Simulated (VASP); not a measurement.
The system is SnTeO3.

```
Sn Te O
1.0
     4.12756    0.00000    0.00000
     0.00000    4.12756    0.00000
     0.00000    0.00000    4.12756
Sn Te O
1 1 3
Direct
  0.00000 0.00000 0.00000
  0.50000 0.50000 0.50000
  0.50000 0.00000 0.00000
  0.00000 0.50000 0.00000
  0.00000 0.00000 0.50000
```

The cell was built by a generator and needn't be a form met in nature.

| Quantity | Value |
| --- | --- |
| Program | VASP 6.6.1 |
| Task | relaxation of cell and atoms |
| Functional | vdW-DF |
| Potentials or basis | VASP PAW PBE potentials, release 64 (Sn_d, Te, O) |
| Cutoff | 600 eV |
| k mesh | 7 × 7 × 7 |
| Occupations | tetrahedron |
| Spin | no spin polarisation |

At the start: pressure 5.5 GPa; volume 14.06 Å³/atom.

Question: Where does the relaxation end?

Answer: Over 3 steps the energy falls by 9.3 meV/atom and the volume is 14.64 Å³/atom (+4.1 %); space group Pm-3m (No. 221, to 0.05 Å).

Step by step:
```csv
step,energy change (eV),largest force (eV/Å),pressure (GPa),volume (Å³)
1,0.0000,0.0000,5.45,70.32
2,-0.0243,0.0000,-3.28,75.31
3,-0.0467,0.0000,0.01,73.19
```

Final structure:
```
CELL_PARAMETERS angstrom
4.18287 0.00000 0.00000
0.00000 4.18287 0.00000
0.00000 0.00000 4.18287
ATOMIC_POSITIONS crystal
Sn 0.00000 0.00000 0.00000
Te 0.50000 0.50000 0.50000
O 0.50000 0.00000 0.00000
O 0.00000 0.50000 0.00000
O 0.00000 0.00000 0.50000
```

Caveat: the PAW data sets were made with another functional, which shifts forces and pressure a little; tetrahedron occupations give inexact forces and stress in metals.

Cost: the vdW-DF cell relaxation behind this (5 atoms in its input) took 6 min on one MPI rank of Intel Xeon Platinum 8259CL (Skylake/Cascade Lake). The command was `mpirun -np 1 vasp_std > vasp.out`. The host was shared with other jobs, which can slow a run.
